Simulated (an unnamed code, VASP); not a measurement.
## Cross-check of Te2Pt between VASP and the unnamed code

Wanted: the spread between two codes on one cell, functional and k mesh. The cell is taken from a series of runs on this material, whose earlier steps may have relaxed, scaled, displaced or heated it; both programs get it as it stands.

Main program and level: unnamed code; plane waves, with VASP 6.6.1 beside it; PBE.

### Step 1. The starting structure

The cell holds 3 atoms: 1 Pt and 2 Te. Its edges and angles: a = 4.099 Å, b = 4.099 Å, c = 31.000 Å, α = 90.0°, β = 90.0°, γ = 120.0°. Vacuum lies along c.

### Step 2. VASP: zone-centre phonons, PBE

Second derivatives magnify differences that forces hide, and they need a tight electronic threshold.

Lines of VASP's logs that name or quote its potential files are left out.

Input file INCAR:

```
SYSTEM = Te2Pt
PREC = Accurate
ENCUT = 500
EDIFF = 1E-08
NELM = 120
ISMEAR = 1
SIGMA = 0.2
LREAL = .FALSE.
ALGO = Normal
GGA = PE
NBANDS = 17
LASPH = .TRUE.
LORBIT = 11
LWAVE = .FALSE.
LCHARG = .FALSE.
ISIF = 2
IBRION = 8
GGA_COMPAT = .FALSE.
NELMDL = -8
KPAR = 2
```

Input file POSCAR:

```
Te2Pt
1.0
    4.0987562405      0.0000000000      0.0000000000
   -2.0493781203      3.5496270282      0.0000000000
    0.0000000000      0.0000000000     31.0000000000
Pt Te
1 2
Direct
    0.3333333333      0.6666666667      0.3225806452
    0.6666666666      0.3333333334      0.3691928655
    0.6666666666      0.3333333334      0.2759684249
```

Input file KPOINTS:

```
Automatic mesh
0
Gamma
12 12 1
0 0 0
```

PAW data sets: Pt and Te (PBE family, release 64).

Command:

```console
> mpirun -np 2 vasp_std
```

Numbers of over 12 decimals in the logs are rounded to 6 here.

What it wrote:

```text
[banner, memory and clock lines left out]
running    2 mpi-ranks, on    1 nodes
 distrk:  each k-point on    1 cores,    2 groups
 distr:  one band on    1 cores,    1 groups

 POSCAR found type information on POSCAR PtTe
 POSCAR found :  2 types and       3 ions
 LDA part: xc-table for (Slater+PW92), standard interpolation
 POSCAR, INCAR and KPOINTS ok, starting setup
 FFT: planning ... GRIDC
 FFT: planning ... GRID_SOFT
 FFT: planning ... GRID
 WAVECAR not read
 entering main loop
       N       E                     dE             d eps       ncg     rms          rms(c)
DAV:   1     0.157825358922E+03    0.15783E+03   -0.61803E+03   646   0.848E+02
DAV:   2     0.761422257515E+01   -0.15021E+03   -0.14267E+03  1082   0.137E+02
DAV:   3    -0.123480209128E+02   -0.19962E+02   -0.19615E+02   806   0.622E+01
DAV:   4    -0.127817784315E+02   -0.43376E+00   -0.43033E+00   884   0.109E+01
DAV:   5    -0.127925576986E+02   -0.10779E-01   -0.10779E-01  1055   0.164E+00
DAV:   6    -0.127926440965E+02   -0.86398E-04   -0.86400E-04   939   0.128E-01
DAV:   7    -0.127926480988E+02   -0.40023E-05   -0.40020E-05  1080   0.229E-02
DAV:   8    -0.127926481696E+02   -0.70806E-07   -0.70966E-07   945   0.239E-03    0.120E+01
DAV:   9    -0.126001788180E+02    0.19247E+00   -0.81453E-01   722   0.699E+00    0.734E+00
DAV:  10    -0.126171356180E+02   -0.16957E-01   -0.91008E-01   837   0.749E+00    0.230E+00
DAV:  11    -0.125009924774E+02    0.11614E+00   -0.47759E-01   800   0.542E+00    0.442E-01
DAV:  12    -0.125026378317E+02   -0.16454E-02   -0.27519E-02   826   0.895E-01    0.320E-01
DAV:  13    -0.125014850376E+02    0.11528E-02   -0.39846E-03   859   0.470E-01    0.107E-01
DAV:  14    -0.125014814766E+02    0.35610E-05   -0.16500E-04   860   0.103E-01    0.467E-02
[...]
DAV:  22    -0.125016895774E+02   -0.57702E-05   -0.18076E-07   651   0.101E-03    0.547E-04
DAV:  23    -0.125016929226E+02   -0.33453E-05   -0.12649E-07   653   0.910E-04    0.433E-04
DAV:  24    -0.125016939523E+02   -0.10297E-05   -0.19107E-08   678   0.398E-04    0.232E-04
DAV:  25    -0.125016943134E+02   -0.36105E-06   -0.23387E-09   695   0.178E-04    0.118E-04
DAV:  26    -0.125016947097E+02   -0.39636E-06   -0.77853E-09   659   0.267E-04    0.146E-04
DAV:  27    -0.125016948140E+02   -0.10428E-06    0.34068E-10   690   0.796E-05    0.129E-04
DAV:  28    -0.125016948734E+02   -0.59386E-07    0.53315E-10   609   0.699E-05    0.553E-05
DAV:  29    -0.125016948826E+02   -0.92248E-08    0.77790E-10   680   0.480E-05
   1 F= -.12501695E+02 E0= -.12501887E+02  d E =0.576761E-03
 Linear response reoptimize wavefunctions to high precision
DAV:   1    -0.125016949001E+02   -0.17510E-07    0.65286E-10   497   0.533E-05
DAV:   2    -0.125016949002E+02   -0.22737E-10    0.80952E-10   611   0.144E-05
 Linear response DOF=           4
 Linear response progress:
  Degree of freedom:   1/  4
       N       E                     dE             d eps       ncg     rms          rms(c)
RMM:   1    -0.261323468545E+00   -0.26132E+00   -0.27399E-01  4656   0.325E+00
RMM:   2    -0.257561651055E+00    0.37618E-02   -0.61362E-03  3875   0.458E-01    0.160E-01
RMM:   3    -0.257741999732E+00   -0.18035E-03   -0.22550E-04  3791   0.975E-02    0.994E-02
RMM:   4    -0.258346204369E+00   -0.60420E-03   -0.34461E-04  4000   0.106E-01    0.165E-02
RMM:   5    -0.258268516664E+00    0.77688E-04   -0.14891E-05  4011   0.250E-02    0.782E-03
RMM:   6    -0.258233314453E+00    0.35202E-04   -0.43467E-06  4179   0.115E-02    0.162E-03
RMM:   7    -0.258226307805E+00    0.70066E-05   -0.20401E-06  4296   0.463E-03    0.955E-04
RMM:   8    -0.258216944615E+00    0.93632E-05   -0.30538E-06  4280   0.131E-03    0.211E-04
RMM:   9    -0.258215862840E+00    0.10818E-05   -0.61379E-07  4550   0.340E-04    0.114E-04
RMM:  10    -0.258215522953E+00    0.33989E-06   -0.14601E-07  4315   0.166E-04    0.251E-05
RMM:  11    -0.258215649688E+00   -0.12673E-06   -0.75613E-08  4611   0.653E-05    0.140E-05
RMM:  12    -0.258215831636E+00   -0.18195E-06   -0.21639E-09  4455   0.280E-05    0.345E-06
RMM:  13    -0.258215891753E+00   -0.60117E-07   -0.11472E-08  4678   0.140E-05    0.161E-06
RMM:  14    -0.258215869391E+00    0.22363E-07   -0.11382E-09  4212   0.921E-06    0.535E-07
RMM:  15    -0.258215874253E+00   -0.48624E-08   -0.21601E-09  3854   0.845E-06    0.159E-07
 first order change of Fermi-energy   0.15052E-03
 force on displaced ion       1 direction 1 :  -4.165  -0.004   0.000
 Linear response progress:
  Degree of freedom:   2/  4
       N       E                     dE             d eps       ncg     rms          rms(c)
RMM:   1    -0.281935274494E+00   -0.28194E+00   -0.25349E-01  1206   0.313E+00
RMM:   2    -0.278662114152E+00    0.32732E-02   -0.56772E-03  1006   0.458E-01    0.188E-01
RMM:   3    -0.278777482414E+00   -0.11537E-03   -0.44760E-04  1100   0.109E-01    0.107E-01
RMM:   4    -0.278903571837E+00   -0.12609E-03   -0.22170E-04  1099   0.635E-02    0.642E-02
RMM:   5    -0.279143704703E+00   -0.24013E-03   -0.10647E-04  1113   0.507E-02    0.794E-03
RMM:   6    -0.279134714238E+00    0.89905E-05   -0.37036E-06  1099   0.108E-02    0.424E-03
RMM:   7    -0.279119934880E+00    0.14779E-04   -0.93020E-07  1096   0.522E-03    0.146E-03
RMM:   8    -0.279117990764E+00    0.19441E-05   -0.11781E-07  1095   0.202E-03    0.770E-04
RMM:   9    -0.279114983799E+00    0.30070E-05   -0.92091E-08  1141   0.777E-04    0.335E-04
RMM:  10    -0.279115023174E+00   -0.39376E-07    0.98325E-09  1115   0.448E-04    0.139E-04
RMM:  11    -0.279115207551E+00   -0.18438E-06    0.21062E-08  1171   0.253E-04    0.308E-05
RMM:  12    -0.279115183331E+00    0.24220E-07    0.69165E-08  1197   0.860E-05    0.176E-05
RMM:  13    -0.279115230548E+00   -0.47217E-07    0.46427E-08  1204   0.666E-05    0.106E-05
RMM:  14    -0.279115237126E+00   -0.65777E-08    0.62407E-08  1199   0.302E-05    0.845E-06
 first order change of Fermi-energy  -0.23015E-03
 force on displaced ion       1 direction 3 :  -0.000  -0.000  -3.468
 Linear response progress:
  Degree of freedom:   3/  4
       N       E                     dE             d eps       ncg     rms          rms(c)
RMM:   1    -0.432627508578E-01   -0.43263E-01    0.32166E-02  6250   0.104E+00
RMM:   2    -0.424075999226E-01    0.85515E-03   -0.21971E-03  4149   0.233E-01    0.747E-02
RMM:   3    -0.423095946313E-01    0.98005E-04   -0.14759E-04  4043   0.639E-02    0.471E-02
RMM:   4    -0.422230886707E-01    0.86506E-04   -0.27729E-05  4307   0.268E-02    0.189E-02
RMM:   5    -0.421926822526E-01    0.30406E-04   -0.34641E-06  4430   0.103E-02    0.462E-03
RMM:   6    -0.421930081760E-01   -0.32592E-06    0.64152E-07  4494   0.362E-03    0.208E-03
RMM:   7    -0.421930891143E-01   -0.80938E-07    0.64457E-07  4598   0.901E-04    0.148E-03
RMM:   8    -0.421925335359E-01    0.55558E-06    0.26159E-07  4410   0.543E-04    0.265E-04
RMM:   9    -0.421923725160E-01    0.16102E-06   -0.11698E-08  4551   0.241E-04    0.554E-05
RMM:  10    -0.421923579350E-01    0.14581E-07   -0.12982E-07  4581   0.688E-05    0.387E-05
RMM:  11    -0.421923693263E-01   -0.11391E-07   -0.21078E-08  4397   0.614E-05    0.169E-05
RMM:  12    -0.421923807838E-01   -0.11457E-07   -0.61358E-08  4669   0.208E-05    0.689E-06
RMM:  13    -0.421923882473E-01   -0.74635E-08   -0.13079E-08  4526   0.112E-05    0.352E-06
 first order change of Fermi-energy   0.18012E-05
 force on displaced ion       2 direction 1 :  -2.476  -0.001  -0.001
 Linear response progress:
  Degree of freedom:   4/  4
       N       E                     dE             d eps       ncg     rms          rms(c)
RMM:   1    -0.717719400989E-01   -0.71772E-01    0.34982E-02  1469   0.982E-01
RMM:   2    -0.716994771290E-01    0.72463E-04   -0.16253E-03  1070   0.214E-01    0.207E-01
RMM:   3    -0.715775882501E-01    0.12189E-03   -0.53940E-04  1117   0.122E-01    0.118E-01
RMM:   4    -0.715100044099E-01    0.67584E-04   -0.39767E-04  1128   0.943E-02    0.822E-02
RMM:   5    -0.714424232535E-01    0.67581E-04   -0.98203E-05  1103   0.521E-02    0.177E-02
RMM:   6    -0.714396697807E-01    0.27535E-05   -0.22415E-06  1133   0.897E-03    0.121E-02
RMM:   7    -0.714325581299E-01    0.71117E-05   -0.21387E-06  1127   0.783E-03    0.317E-03
RMM:   8    -0.714322972005E-01    0.26093E-06   -0.62032E-07  1135   0.418E-03    0.106E-03
RMM:   9    -0.714321368684E-01    0.16033E-06   -0.35476E-08  1142   0.985E-04    0.618E-04
RMM:  10    -0.714309394820E-01    0.11974E-05   -0.12632E-07  1154   0.483E-04    0.198E-04
RMM:  11    -0.714308824859E-01    0.56996E-07   -0.17953E-07  1169   0.195E-04    0.129E-04
RMM:  12    -0.714299764910E-01    0.90599E-06   -0.19997E-07  1188   0.337E-04    0.114E-04
RMM:  13    -0.714298648863E-01    0.11160E-06   -0.31146E-07  1223   0.919E-05    0.978E-05
RMM:  14    -0.714295866170E-01    0.27827E-06    0.82500E-08  1238   0.167E-04    0.241E-05
RMM:  15    -0.714295446930E-01    0.41924E-07    0.85474E-08  1227   0.360E-05    0.172E-05
RMM:  16    -0.714294968584E-01    0.47835E-07   -0.13564E-07  1250   0.459E-05    0.130E-05
RMM:  17    -0.714294906411E-01    0.62173E-08   -0.67597E-08  1213   0.203E-05    0.852E-06
 first order change of Fermi-energy  -0.16483E+01
 force on displaced ion       2 direction 3 :  -0.000  -0.000  -7.117
 Linear response finished
```

OUTCAR, selected parts (step 2):

```text
ion  position               nearest neighbor table
   1  0.333  0.667  0.323-   2 2.77   3 2.77   2 2.77   3 2.77   2 2.77   3 2.77
   2  0.667  0.333  0.369-   1 2.77   1 2.77   1 2.77   3 2.89
   3  0.667  0.333  0.276-   1 2.77   1 2.77   1 2.77   2 2.89

  LATTYP: Found a hexagonal cell.
 ALAT       =     4.0987562405
 C/A-ratio  =     7.5632699729

 Subroutine GETGRP returns: Found 12 space group operations
 (whereof  6 operations were pure point group operations)

The static configuration has the point symmetry C_3v.
 The point group associated with its full space group is D_3h.

 Found     19 irreducible k-points:

   k-points           NKPTS =     19   k-points in BZ     NKDIM =     19   number of bands    NBANDS=     17

   dimension x,y,z NGX =    30 NGY =   30 NGZ =  240
   dimension x,y,z NGXF=    60 NGYF=   60 NGZF=  480

   ENCUT  =  500.0 eV  36.75 Ry    6.06 a.u.   7.47  7.47 56.52*2*pi/ulx,y,z

   NELECT =      22.0000    total number of electrons

 k-points in reciprocal lattice and weights: Automatic mesh
   0.00000000  0.00000000  0.00000000       0.007
   0.08333333 -0.00000000  0.00000000       0.042
   0.16666667  0.00000000  0.00000000       0.042
   0.25000000  0.00000000  0.00000000       0.042
   0.33333333 -0.00000000  0.00000000       0.042
   0.41666667  0.00000000  0.00000000       0.042
   0.50000000  0.00000000  0.00000000       0.021
   0.08333333  0.08333333  0.00000000       0.042
   0.16666667  0.08333333  0.00000000       0.083
[...]
0.33333333  0.25000000  0.00000000       0.083
   0.33333333  0.33333333  0.00000000       0.014

 average (electrostatic) potential at core
       1 -76.0828       2 -97.3003       3 -97.3003

  Total       -1.7706255     -1.7706255     -0.0451827      0.0000000      0.0000000      0.0000000
  in kB       -6.2898574     -6.2898574     -0.1605043      0.0000000      0.0000000      0.0000000
  external PRESSURE =      -4.2467397 kB  Pullay stress =       0.0000000 kB

  energy-cutoff  :      500.00
  volume of cell :      451.02
      direct lattice vectors                 reciprocal lattice vectors
     4.098756241  0.000000000  0.000000000     0.243976451  0.140859870  0.000000000
    -2.049378120  3.549627028  0.000000000     0.000000000  0.281719739  0.000000000
     0.000000000  0.000000000 31.000000000     0.000000000  0.000000000  0.032258065

 POSITION                                       TOTAL-FORCE (eV/Angst)
 -----------------------------------------------------------------------------------
     -0.00000      2.36642     10.00000        -0.000000      0.000000      0.000000
      2.04938      1.18321     11.44498        -0.000000      0.000000     -0.010883
      2.04938      1.18321      8.55502         0.000000     -0.000000      0.010883
 -----------------------------------------------------------------------------------
    total drift:                                0.000001     -0.000000      0.000015

 Eigenvectors and eigenvalues of the dynamical matrix
 ----------------------------------------------------

   1 f  =    4.892925 THz    30.743152 2PiTHz  163.210398 cm-1    20.235501 meV
             X         Y         Z           dx          dy          dz
     -0.000000  2.366418 10.000000     0.000000   -0.000000    0.000000
      2.049378  1.183209 11.444979     0.000000   -0.000000   -0.707107
      2.049378  1.183209  8.555021    -0.000000    0.000000    0.707107

   2 f  =    3.032793 THz    19.055598 2PiTHz  101.163070 cm-1    12.542616 meV
             X         Y         Z           dx          dy          dz
     -0.000000  2.366418 10.000000    -0.494290    0.568314   -0.000000
      2.049378  1.183209 11.444979     0.305247   -0.350960    0.000000
      2.049378  1.183209  8.555021     0.305247   -0.350960    0.000000

   3 f  =    3.032793 THz    19.055598 2PiTHz  101.163070 cm-1    12.542616 meV
             X         Y         Z           dx          dy          dz
     -0.000000  2.366418 10.000000    -0.568314   -0.494290   -0.000000
      2.049378  1.183209 11.444979     0.350960    0.305247    0.000000
      2.049378  1.183209  8.555021     0.350960    0.305247    0.000000

   4 f  =    2.769326 THz    17.400186 2PiTHz   92.374762 cm-1    11.453006 meV
             X         Y         Z           dx          dy          dz
     -0.000000  2.366418 10.000000    -0.000000    0.000000    0.752686
      2.049378  1.183209 11.444979     0.000000   -0.000000   -0.465545
      2.049378  1.183209  8.555021    -0.000000    0.000000   -0.465545

   5 f  =    2.346500 THz    14.743497 2PiTHz   78.270830 cm-1     9.704342 meV
             X         Y         Z           dx          dy          dz
     -0.000000  2.366418 10.000000     0.000000    0.000000   -0.000000
      2.049378  1.183209 11.444979     0.464036   -0.533545    0.000000
      2.049378  1.183209  8.555021    -0.464036    0.533545    0.000000

   6 f  =    2.346500 THz    14.743497 2PiTHz   78.270830 cm-1     9.704342 meV
             X         Y         Z           dx          dy          dz
     -0.000000  2.366418 10.000000    -0.000000    0.000000   -0.000000
      2.049378  1.183209 11.444979     0.533545    0.464036    0.000000
      2.049378  1.183209  8.555021    -0.533545   -0.464036    0.000000

   7 f/i=    0.000623 THz     0.003912 2PiTHz    0.020767 cm-1     0.002575 meV
             X         Y         Z           dx          dy          dz
     -0.000000  2.366418 10.000000     0.000000    0.000000   -0.658380
      2.049378  1.183209 11.444979     0.000000    0.000000   -0.532229
      2.049378  1.183209  8.555021     0.000000    0.000000   -0.532229

   8 f/i=    0.001669 THz     0.010488 2PiTHz    0.055678 cm-1     0.006903 meV
             X         Y         Z           dx          dy          dz
     -0.000000  2.366418 10.000000    -0.196852   -0.627651   -0.000000
      2.049378  1.183209 11.444979    -0.159383   -0.508182   -0.000000
      2.049378  1.183209  8.555021    -0.159383   -0.508182   -0.000000

   9 f/i=    0.001669 THz     0.010488 2PiTHz    0.055678 cm-1     0.006903 meV
             X         Y         Z           dx          dy          dz
     -0.000000  2.366418 10.000000     0.627651   -0.196852    0.000000
      2.049378  1.183209 11.444979     0.508182   -0.159383    0.000000
      2.049378  1.183209  8.555021     0.508182   -0.159383    0.000000

 ELASTIC MODULI CONTR FROM IONIC RELAXATION (kBar)
 Direction    XX          YY          ZZ          XY          YZ          ZX
 --------------------------------------------------------------------------------
 XX         -91.6403    -40.1915   -110.6367      0.0000      0.0000     -0.0000
 YY         -40.1915    -91.6403   -110.6367      0.0000      0.0000      0.0000
 ZZ        -110.6367   -110.6367   -185.6984      0.0000      0.0000     -0.0000
 XY           0.0000      0.0000      0.0000    -25.7244     -0.0000     -0.0000
 YZ           0.0000      0.0000      0.0000     -0.0000    -43.5200      0.0000
 ZX          -0.0000      0.0000     -0.0000     -0.0000      0.0000    -33.6993
 --------------------------------------------------------------------------------
```

[end of part 1 of 2]

[Lines on the potential files, build, host, timing and source positions are cut from VASP's logs without a mark.]

[Logs are printed without paths, hosts, clocks, repeated set-up lines and the standing remarks that a program may print on its own settings, such as how far it seeks lower states.]

[Hosts, paths, dates, database ids (printed as entryN), source tags and the programs' standing remarks are cut or masked in the printed files.]

[VASP runs that did not converge can be left out without a line of their own.]
